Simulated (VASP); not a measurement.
A convergence study with VASP on Ru (hcp): one setting is varied, all else stays as given below, so the limit is that of these other settings.

```
CELL_PARAMETERS angstrom
      1.35500    -2.34693     0.00000
      1.35500     2.34693     0.00000
      0.00000     0.00000     4.28000
ATOMIC_POSITIONS crystal
  Ru 0.33333 0.66667 0.25000
  Ru 0.66667 0.33333 0.75000
```

Level of theory: PBE GGA, VASP's PBE PAW potentials (set 64) (plane waves; VASP). The tightest run used: 550 eV cut-off, 25×25×15 Γ-centred mesh, first-order Methfessel-Paxton smearing of 0.10 eV, potentials Ru_pv.

Question: The settings run are 1×1×1 mesh; 2×2×1 mesh; 3×3×2 mesh; 4×4×2 mesh; 5×5×3 mesh; 6×6×4 mesh; 7×7×4 mesh; 8×8×5 mesh; 9×9×5 mesh; 10×10×6 mesh; 11×11×6 mesh; 12×12×7 mesh; 14×14×8 mesh; 15×15×9 mesh; 16×16×9 mesh; 17×17×10 mesh; 18×18×11 mesh; 19×19×11 mesh; 20×20×12 mesh; 21×21×12 mesh; 22×22×13 mesh; 23×23×14 mesh; 24×24×14 mesh; 25×25×15 mesh. From which on does the stress (every component) stay within 0.5 GPa of the tightest run?

Answer: From 17×17×10 mesh on: it is off by 0.45 there and by no more than 0.5 in any finer run, while 16×16×9 mesh is off by 0.72.
```tsv
setting	E (eV/atom)	pressure (GPa)	irreducible k-points	difference judged (GPa)
1×1×1 mesh	-8.4400	69.77	1	130.30
2×2×1 mesh	-8.9260	11.00	2	14.00
3×3×2 mesh	-8.7818	12.06	6	26.14
4×4×2 mesh	-9.4175	-0.08	8	7.10
5×5×3 mesh	-9.2373	2.70	10	3.00
6×6×4 mesh	-9.1953	4.27	21	2.42
7×7×4 mesh	-9.1985	3.95	24	3.29
8×8×5 mesh	-9.2521	3.12	30	0.39
9×9×5 mesh	-9.2445	3.29	36	1.26
10×10×6 mesh	-9.2221	3.60	56	2.22
11×11×6 mesh	-9.2264	3.52	64	0.69
12×12×7 mesh	-9.2363	3.38	76	0.96
14×14×8 mesh	-9.2292	3.56	120	0.24
15×15×9 mesh	-9.2342	3.44	135	0.83
16×16×9 mesh	-9.2341	3.40	150	0.72
17×17×10 mesh	-9.2285	3.54	198	0.45
18×18×11 mesh	-9.2314	3.47	222	0.08
19×19×11 mesh	-9.2334	3.45	240	0.29
20×20×12 mesh	-9.2322	3.46	308	0.41
21×21×12 mesh	-9.2317	3.47	336	0.08
22×22×13 mesh	-9.2336	3.42	364	0.19
23×23×14 mesh	-9.2334	3.41	448	0.12
24×24×14 mesh	-9.2305	3.47	488	0.13
25×25×15 mesh	-9.2322	3.47	520	0.00
```

VASP warned of too few bands at 2×2×1 mesh; 3×3×2 mesh.

Left out are rungs that failed or repeat a setting and relaxations that didn't move; long series are thinned to 24 rows.

The compound is Ru in the hcp structure. The cell was not relaxed at this level.
